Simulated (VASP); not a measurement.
A convergence study with VASP on Si (diamond): one setting is varied, all else stays as given below, so the limit is that of these other settings.

```yaml
crystal:
  lattice:
    - [0.00000, 2.71550, 2.71550]
    - [2.71550, 0.00000, 2.71550]
    - [2.71550, 2.71550, 0.00000]
  atoms:
    - { symbol: Si, position: [0.00000, 0.00000, 0.00000] }
    - { symbol: Si, position: [0.25000, 0.25000, 0.25000] }
```

Level of theory: LDA (Ceperley-Alder, Perdew-Zunger), VASP's LDA PAW potentials (set 64) (plane waves; VASP). The tightest run used: 550 eV cut-off, 17×17×17 Γ-centred mesh, Gaussian smearing of 0.050 eV, potentials Si.

Task: The settings run are 1×1×1 mesh; 2×2×2 mesh; 3×3×3 mesh; 4×4×4 mesh; 5×5×5 mesh; 6×6×6 mesh; 7×7×7 mesh; 8×8×8 mesh; 9×9×9 mesh; 10×10×10 mesh; 11×11×11 mesh; 12×12×12 mesh; 13×13×13 mesh; 14×14×14 mesh; 15×15×15 mesh; 16×16×16 mesh; 17×17×17 mesh. From which on does the stress (every component) stay within 0.5 GPa of the tightest run?

Result: From 5×5×5 mesh on: it is off by 0.20 there and by no more than 0.5 in any finer run, while 4×4×4 mesh is off by 0.60.
| setting | E (eV/atom) | pressure (GPa) | irreducible k-points | difference judged (GPa) |
|---|---|---|---|---|
| 1×1×1 mesh | 2.6787 | 39.55 | 1 | 41.01 |
| 2×2×2 mesh | -4.6458 | 6.14 | 3 | 7.59 |
| 3×3×3 mesh | -5.6372 | 0.44 | 4 | 1.89 |
| 4×4×4 mesh | -5.8596 | -0.86 | 8 | 0.60 |
| 5×5×5 mesh | -5.9242 | -1.26 | 10 | 0.20 |
| 6×6×6 mesh | -5.9456 | -1.39 | 16 | 0.07 |
| 7×7×7 mesh | -5.9534 | -1.44 | 20 | 0.02 |
| 8×8×8 mesh | -5.9564 | -1.45 | 29 | 0.01 |
| 9×9×9 mesh | -5.9576 | -1.46 | 35 | 0.00 |
| 10×10×10 mesh | -5.9582 | -1.46 | 47 | 0.00 |
| 11×11×11 mesh | -5.9584 | -1.46 | 56 | 0.00 |
| 12×12×12 mesh | -5.9585 | -1.46 | 72 | 0.00 |
| 13×13×13 mesh | -5.9585 | -1.46 | 84 | 0.00 |
| 14×14×14 mesh | -5.9586 | -1.46 | 104 | 0.00 |
| 15×15×15 mesh | -5.9586 | -1.46 | 120 | 0.00 |
| 16×16×16 mesh | -5.9586 | -1.46 | 145 | 0.00 |
| 17×17×17 mesh | -5.9586 | -1.46 | 165 | 0.00 |

The compound is Si in the diamond structure. The cell was not relaxed at this level.
